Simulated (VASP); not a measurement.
VASP runs on Ti (hcp) share one base input (PBE GGA, plane waves, VASP's PBE PAW potentials (set 64)) and change the settings named in each case.

**KPOINTS**
```
Automatic mesh
0
Gamma
12 12 7
0 0 0
```

INCAR:
```
! general
SYSTEM =Ti
PREC   =Accurate
ENCUT  =400
LREAL  =.False.
LASPH  =.True.

! electronic loop
EDIFF  =1E-6
NELM   =100
ALGO   =Normal
LMAXMIX=4

! smearing
ISMEAR =1
SIGMA  =0.1

! functional
GGA    =PE

! ions
ISIF   =2

! output
LWAVE  =.False.
LCHARG =.False.
```

### POSCAR
```
Ti
1
    1.5174530000    -2.6045350000     0.0000000000
    1.5174530000     2.6045350000     0.0000000000
    0.0000000000     0.0000000000     4.5527490000
Ti
2
Direct
  0.3333330000   0.6666670000   0.2500000000
  0.6736160000   0.3402820000   0.7500000000
```

POTCAR, in this order: Ti_sv (PBE.64 set). Program: vasp_std.

| change | E(σ→0) (eV/atom) | largest force (eV/Å) | −TS (eV) |
|---|---|---|---|
| base run | -7.8106 | 0.046 | 0.0008 |
| ISMEAR = 0, NELECT = 23.5, SIGMA = 0.05 | -9.7745 | 0.044 | -0.0022 |
| ISMEAR = 0, NELECT = 23.9, SIGMA = 0.05 | -8.2082 | 0.046 | -0.0032 |
| ISMEAR = 0, NELECT = 23.98, SIGMA = 0.05 | [?] | 0.046 | [?] |
| ISMEAR = 0, NELECT = 24.02, SIGMA = 0.05 | [?] | 0.046 | [?] |
| ISMEAR = 0, NELECT = 24.1, SIGMA = 0.05 | -7.4104 | 0.046 | -0.0021 |
| ISMEAR = 0, NELECT = 24.5, SIGMA = 0.05 | -5.7869 | 0.055 | -0.0059 |

### Question
What belongs in the gaps?

### Answer

- ISMEAR = 0, NELECT = 24.02, SIGMA = 0.05, E(σ→0) (eV/atom): -7.7307
- ISMEAR = 0, NELECT = 24.02, SIGMA = 0.05, −TS (eV): -0.0025
- ISMEAR = 0, NELECT = 23.98, SIGMA = 0.05, E(σ→0) (eV/atom): -7.8902
- ISMEAR = 0, NELECT = 23.98, SIGMA = 0.05, −TS (eV): -0.0029

Charged cells carry a uniform compensating background. Their total energies depend on the arbitrary zero of the average potential, so the fall in energy as electrons are removed doesn't mean that the charged metal is more stable.

Left out are runs that ran out of time, are held back, or changed the cell or the kind of run, fixed moments of cells without a moment, rows past the twelfth, gaps on odd meshes, pressures of charged cells and columns that move by less than the noise.

The compound is Ti in the hcp structure. The cell was not relaxed at this level, it is distorted from the ideal structure.
